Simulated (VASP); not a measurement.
# ThS2 (Fm-3m) in VASP: notebook

Runs on ThS2. Level: PBE. Tasks: single point.

All numbers are computed with VASP 6.6.1; they aren't measurements. Logs are shortened: lines on timing, memory, paths and dates and some standing lists are left out, and cuts for length are marked.

### 1 The cell of the first run

It takes space group Fm-3m (No. 225, cubic). Conventional cell: a = 6.677 Å, b = 6.677 Å, c = 6.677 Å, α = 90.00°, β = 90.00°, γ = 90.00°. Within 3.8 Å of Th (site symmetry m-3m) lie 8 S at 2.89 Å. S (site symmetry -43m) has 4 Th at 2.89 Å and 6 S at 3.34 Å within 3.8 Å.

### 2 Single point, PBE (24.80 Å³/atom)

INCAR reads:

```
PREC = Accurate ; ENCUT = 500
EDIFF = 1E-6 ; ISMEAR = 0
SIGMA = 0.05 ; LREAL = F
LASPH = T ; NELM = 200
ALGO = Normal ; ISIF = 2
LWAVE = F ; LCHARG = F
GGA = PE ; NBANDS = 19
GGA_COMPAT = F ; LMAXMIX = 6
```

KPOINTS reads:

```
Automatic mesh
0
Gamma
  4 4 4
```

POSCAR reads:

```
ThS2
1.0
    0.0000000000      3.3384136409      3.3384136409
    3.3384136409      0.0000000000      3.3384136409
    3.3384136409      3.3384136409      0.0000000000
Th S
1 2
Direct
    0.0000000000      0.0000000000      0.0000000000
    0.2500000000      0.2500000000      0.2500000000
    0.7500000000      0.7500000000      0.7500000000
```

Potentials or basis: VASP PAW PBE potentials, release 64 (Th, S).

The run is started by

```
> cat potpaw_PBE.64/Th/POTCAR potpaw_PBE.64/S/POTCAR > POTCAR
> mpirun -np 1 vasp_std > vasp.out
```

OUTCAR:

```text
PREC = Accurate
   ENCUT = 500
   EDIFF = 1E-6
   ISMEAR = 0
   LREAL = F
   LASPH = T
   NELM = 200
   ISIF = 2
   GGA = PE

 ion  position               nearest neighbor table
   1  0.000  0.000  0.000-   3 2.89   3 2.89   3 2.89   2 2.89   2 2.89   2 2.89   3 2.89   2 2.89

   2  0.250  0.250  0.250-   1 2.89   1 2.89   1 2.89   1 2.89
   3  0.750  0.750  0.750-   1 2.89   1 2.89   1 2.89   1 2.89

  LATTYP: Found a face centered cubic cell.
 ALAT       =     6.6768272818

  Lattice vectors:

 A1 = (   0.0000000000,   3.3384136409,   3.3384136409)
 A2 = (   3.3384136409,   0.0000000000,   3.3384136409)
 A3 = (   3.3384136409,   3.3384136409,   0.0000000000)

Analysis of symmetry for initial positions (statically):
=====================================================================
 Subroutine PRICEL returns:
 Original cell was already a primitive cell.

 Routine SETGRP: Setting up the symmetry group for a
 face centered cubic supercell.

 Subroutine GETGRP returns: Found 48 space group operations
 (whereof 48 operations were pure point group operations)
 out of a pool of 48 trial point group operations.

The static configuration has the point symmetry O_h .

Analysis of symmetry for dynamics (positions and initial velocities):
=====================================================================
 Subroutine PRICEL returns:
 Original cell was already a primitive cell.

 Routine SETGRP: Setting up the symmetry group for a
 face centered cubic supercell.

 Subroutine GETGRP returns: Found 48 space group operations
 (whereof 48 operations were pure point group operations)
 out of a pool of 48 trial point group operations.

The dynamic configuration has the point symmetry O_h .

 Subroutine INISYM returns: Found 48 space group operations
 (whereof 48 operations are pure point group operations),
 and found     1 'primitive' translations

----------------------------------------------------------------------------------------

                                     Primitive cell

  volume of cell :      74.4133

  direct lattice vectors                    reciprocal lattice vectors
     0.000000000  3.338413641  3.338413641    -0.149771734  0.149771734  0.149771734
     3.338413641  0.000000000  3.338413641     0.149771734 -0.149771734  0.149771734
     3.338413641  3.338413641  0.000000000     0.149771734  0.149771734 -0.149771734

  length of vectors
     4.721229848  4.721229848  4.721229848     0.259412253  0.259412253  0.259412253

  position of ions in fractional coordinates (direct lattice)
     0.000000000  0.000000000  0.000000000
     0.250000000  0.250000000  0.250000000
     0.750000000  0.750000000  0.750000000

  ion indices of the primitive-cell ions
   primitive index   ion index
                 1           1
                 2           2
                 3           3

----------------------------------------------------------------------------------------

 KPOINTS: Automatic mesh

Automatic generation of k-mesh.
 Grid dimensions read from file:
 generate k-points for:    4    4    4

 Generating k-lattice:

  Cartesian coordinates                     Fractional coordinates (reciprocal lattice)
    -0.037442934  0.037442934  0.037442934     0.250000000  0.000000000  0.000000000
     0.037442934 -0.037442934  0.037442934     0.000000000  0.250000000  0.000000000
     0.037442934  0.037442934 -0.037442934     0.000000000  0.000000000  0.250000000

  Length of vectors
     0.064853063  0.064853063  0.064853063

  Shift w.r.t. Gamma in fractional coordinates (k-lattice)
     0.000000000  0.000000000  0.000000000

 Subroutine IBZKPT returns following result:
 ===========================================

 Found      8 irreducible k-points:

 Following reciprocal coordinates:
            Coordinates               Weight
  0.000000  0.000000  0.000000      1.000000
  0.250000  0.000000  0.000000      8.000000
  0.500000  0.000000  0.000000      4.000000
  0.250000  0.250000  0.000000      6.000000
  0.500000  0.250000  0.000000     24.000000
 -0.250000  0.250000  0.000000     12.000000
  0.500000  0.500000  0.000000      3.000000
 -0.250000  0.500000  0.250000      6.000000
   k-points           NKPTS =      8   k-points in BZ     NKDIM =      8   number of bands    NBANDS=     19
   number of dos      NEDOS =    301   number of ions     NIONS =      3
   total plane-waves  NPLWV =  46656
   dimension x,y,z NGX =    36 NGY =   36 NGZ =   36
   dimension x,y,z NGXF=    72 NGYF=   72 NGZF=   72
   ions per type =               1   2
   NGX,Y,Z   is equivalent  to a cutoff of  12.68, 12.68, 12.68 a.u.
   NGXF,Y,Z  is equivalent  to a cutoff of  25.35, 25.35, 25.35 a.u.
 SYSTEM =  unknown system
   PREC   = accura    normal or accurate (medium, high low for compatibility)
   ISTART =      0    job   : 0-new  1-cont  2-samecut
   ICHARG =      2    charge: 1-file 2-atom 10-const
   ISPIN  =      1    spin polarized calculation?
   LNONCOLLINEAR =      F non collinear calculations
   LSORBIT =      F    spin-orbit coupling
   LASPH  =      T    aspherical Exc in radial PAW
   ENCUT  =  500.0 eV  36.75 Ry    6.06 a.u.   8.61  8.61  8.61*2*pi/ulx,y,z
   NELM   =    200;   NELMIN=  2; NELMDL= -5     # of ELM steps
   EDIFF  = 0.1E-05   stopping-criterion for ELM
   LREAL  =      F    real-space projection
   EDIFFG = 0.1E-04   stopping-criterion for IOM
   NSW    =      0    number of steps for IOM
   IBRION =     -1    ionic relax: 0-MD 1-quasi-New 2-CG
   NFREE  =      0    steps in history (QN), initial steepest desc. (CG)
   ISIF   =      2    stress and relaxation
   ISYM   =      2    0-nonsym 1-usesym 2-fastsym
   POTIM  = 0.5000    time-step for ionic-motion
   TEBEG  =    0.0;   TEEND  =   0.0 temperature during run
   PSTRESS=    0.0 pullay stress
   NELECT =      24.0000    total number of electrons
   NUPDOWN=      -1.0000    fix difference up-down
   EMIN   =  10.00;   EMAX   =-10.00  energy-range for DOS
   EFERMI =   0.00;   METHOD = LEGACY
   ISMEAR =     0;   SIGMA  =   0.05  broadening in eV -4-tet -1-fermi 0-gaus
   EFERMI_NEDOS =   21; number of points for ismear=-14 and -15
   IALGO  =     38    algorithm
   IMIX   =      4    mixing-type and parameters
     AMIX     =   0.40;   BMIX     =  1.00
     AMIX_MAG =   1.60;   BMIX_MAG =  1.00
  volume/ion in A,a.u.               =      24.80       167.39
  Fermi-wavevector in a.u.,A,eV,Ry     =   1.122695  2.121586 17.149381  1.260444
  Thomas-Fermi vector in A             =   2.259357
   LORBIT       =      0    0 simple, 1 ext, 2 COOP (PROOUT), +10 PAW based schemes
   GGA     = PE    functional components
   LHFCALC =     F    Hartree Fock is set to
   AEXX    =    0.0000 exact exchange contribution
   IVDW    =     0    specifies the selected vdW correction
   LEPSILON=     F    determine dielectric tensor
   LRPA    =     F    only Hartree local field effects (RPA)
 non-spin polarized calculation
 Gauss-broadening in eV      SIGMA  =   0.05
  energy-cutoff  :      500.00
  volume of cell :       74.41
 maximum number of plane-waves:      1917
 NGX is ok and might be reduce to    36
   NGX = 17   NGY = 17   NGZ = 17

 number of electron      23.9999999 magnetization

 Free energy of the ion-electron system (eV)
  ---------------------------------------------------
  ext. energy  EPLUGINS =         0.00000000
  ---------------------------------------------------
  free energy    TOTEN  =       -21.76179205 eV

  energy without entropy =      -21.76179205  energy(sigma->0) =      -21.76179205

 E-fermi :   5.0821     XC(G=0):  -9.8010

 val. band max:        4.7347743070   @ k =  -0.2500   0.2500   0.0000
 cond. band min:       7.2827394354   @ k =   0.0000   0.0000   0.0000
 fundamental gap:      2.5479651284
 Fermi energy:         5.0821321288

 k-point     1 :       0.0000    0.0000    0.0000
  band No.  band energies     occupation
      1     -33.7187      2.00000
      2     -11.6252      2.00000
      3     -11.6252      2.00000
      4     -11.6252      2.00000
      5      -7.5425      2.00000
      6      -5.5644      2.00000
[... 11 lines left out ...]
     18       8.9210      0.00000
     19       9.2125      0.00000

 k-point     2 :       0.2500    0.0000    0.0000
  band No.  band energies     occupation
      1     -33.7146      2.00000
      2     -11.9336      2.00000
      3     -11.6522      2.00000
      4     -11.6522      2.00000
      5      -6.9404      2.00000
      6      -5.8323      2.00000
[... 11 lines left out ...]
     18       8.4609      0.00000
     19       8.9721      0.00000

 k-point     3 :       0.5000    0.0000    0.0000
  band No.  band energies     occupation
      1     -33.7106      2.00000
      2     -12.1848      2.00000
      3     -11.6788      2.00000
      4     -11.6788      2.00000
      5      -6.7492      2.00000
      6      -5.5851      2.00000
[... 11 lines left out ...]
     18       8.4701      0.00000
     19       8.9555      0.00000

 k-point     4 :       0.2500    0.2500    0.0000
  band No.  band energies     occupation
      1     -33.7133      2.00000
      2     -11.9742      2.00000
      3     -11.6906      2.00000
      4     -11.6906      2.00000
      5      -6.6197      2.00000
      6      -6.0309      2.00000
[... 11 lines left out ...]
     18       8.7357      0.00000
     19       8.7701      0.00000

 k-point     5 :       0.5000    0.2500    0.0000
  band No.  band energies     occupation
      1     -33.7093      2.00000
      2     -12.1233      2.00000
      3     -11.8346      2.00000
      4     -11.7170      2.00000
      5      -6.3014      2.00000
      6      -5.8585      2.00000
[... 11 lines left out ...]
     18       8.5835      0.00000
     19       8.8787      0.00000

 k-point     6 :      -0.2500    0.2500    0.0000
  band No.  band energies     occupation
      1     -33.7106      2.00000
      2     -12.0365      2.00000
      3     -11.8597      2.00000
      4     -11.6790      2.00000
      5      -6.3331      2.00000
      6      -5.9943      2.00000
[... 11 lines left out ...]
     18       8.5124      0.00000
     19       8.8475      0.00000

 k-point     7 :       0.5000    0.5000    0.0000
  band No.  band energies     occupation
      1     -33.7080      2.00000
      2     -12.2475      2.00000
      3     -11.7546      2.00000
      4     -11.7546      2.00000
      5      -6.4062      2.00000
      6      -5.5876      2.00000
[... 11 lines left out ...]
     18       8.7233      0.00000
     19       8.7233      0.00000

 k-point     8 :      -0.2500    0.5000    0.2500
  band No.  band energies     occupation
      1     -33.7080      2.00000
      2     -12.0171      2.00000
      3     -12.0171      2.00000
      4     -11.7568      2.00000
      5      -5.9780      2.00000
      6      -5.9780      2.00000
[... 11 lines left out ...]
     18       8.3860      0.00000
     19       8.7508      0.00000

------------------------ aborting loop because EDIFF is reached ----------------------------------------

  FORCE on cell =-STRESS in cart. coord.  units (eV):
  Direction    XX          YY          ZZ          XY          YZ          ZX
  --------------------------------------------------------------------------------------
  -------------------------------------------------------------------------------------
  Total       -0.0268085     -0.0268085     -0.0268085     -0.0000000     -0.0000000      0.0000000
  in kB       -0.5772080     -0.5772080     -0.5772080     -0.0000000     -0.0000000      0.0000000
  external PRESSURE =      -0.5772080 kB  Pullay stress =       0.0000000 kB

 VOLUME and BASIS-vectors are now :
 -----------------------------------------------------------------------------
  energy-cutoff  :      500.00
  volume of cell :       74.41
      direct lattice vectors                 reciprocal lattice vectors
     0.000000000  3.338413641  3.338413641    -0.149771734  0.149771734  0.149771734
     3.338413641  0.000000000  3.338413641     0.149771734 -0.149771734  0.149771734
     3.338413641  3.338413641  0.000000000     0.149771734  0.149771734 -0.149771734

 POSITION                                       TOTAL-FORCE (eV/Angst)
 -----------------------------------------------------------------------------------
      0.00000      0.00000      0.00000         0.000000      0.000000      0.000000
      1.66921      1.66921      1.66921         0.000000      0.000000      0.000000
      5.00762      5.00762      5.00762        -0.000000     -0.000000     -0.000000
 -----------------------------------------------------------------------------------
    total drift:                                0.000000      0.000000      0.000000

  FREE ENERGIE OF THE ION-ELECTRON SYSTEM (eV)
  ---------------------------------------------------
  free  energy   TOTEN  =       -21.7617920532 eV

  energy  without entropy=      -21.7617920532  energy(sigma->0) =      -21.76179205
```

Wall time 12 s (1 thread of Intel Xeon Platinum 8488C (Sapphire Rapids), shared host); peak memory 0.21 GiB.

What came out:

- Free energy: -21.7618 eV
- Pressure: -0.1 GPa
- Band gap on the k mesh: 2.55 eV (least direct gap 2.62 eV)

Caveat: spin-orbit coupling is left out, which moves the levels of the heavy elements. A k mesh can miss the band edges.

### 3 Single point, PBE (26.02 Å³/atom)

This run uses another cell than the first one, of 26.02 Å³/atom.

INCAR reads:

```
SYSTEM = ThS2
ALGO = Normal ; EDIFF = 1E-6
ENCUT = 500 ; GGA = PE
GGA_COMPAT = .False. ; ISIF = 2
ISMEAR = 0 ; LASPH = .True.
LCHARG = .False. ; LMAXMIX = 6
LREAL = .False. ; LWAVE = .False.
NBANDS = 19 ; NELM = 200
PREC = Accurate ; SIGMA = 0.05
```

KPOINTS reads:

```
k-points
0
Gamma
  4 4 4
  0 0 0
```

POSCAR reads:

```
ThS2
1.0
    0.0000000000      3.3921032015      3.3921032015
    3.3921032015      0.0000000000      3.3921032015
    3.3921032015      3.3921032015      0.0000000000
Th S
1 2
Direct
    0.0000000000      0.0000000000      0.0000000000
    0.2500000000      0.2500000000      0.2500000000
    0.7500000000      0.7500000000      0.7500000000
```

Potentials or basis: VASP PAW PBE potentials, release 64 (Th, S).

The run is started by

```
> cat potpaw_PBE.64/Th/POTCAR potpaw_PBE.64/S/POTCAR > POTCAR
> mpirun -np 1 vasp_std > vasp.out
```

Run time: 12 s. Hardware: 1 thread of Intel Xeon Platinum 8488C (Sapphire Rapids), shared host; peak memory 0.21 GiB.

The run converged. Its results:

| Quantity | Value |
| --- | --- |
| Free energy | -21.7158 eV |
| Pressure | -3.9 GPa |
| Band gap on the k mesh | 2.58 eV (least direct gap 2.59 eV) |

Levels at points of the mesh, in eV from the valence-band top:
| k point | band 10 | band 11 | band 12 | band 13 | band 14 | band 15 |
| --- | --- | --- | --- | --- | --- | --- |
| (0.00, 0.00, 0.00) | -0.23 | -0.23 | -0.23 | 2.60 | 2.60 | 3.53 |
| (0.50, 0.00, 0.00) | -1.54 | -1.05 | -1.05 | 2.81 | 3.26 | 3.26 |
| (0.50, 0.50, 0.00) | -0.61 | -0.61 | -0.01 | 2.58 | 2.81 | 3.20 |

Caveat: the cell stands under tension; spin-orbit coupling is left out, which moves the levels of the heavy elements. A k mesh can miss the band edges.
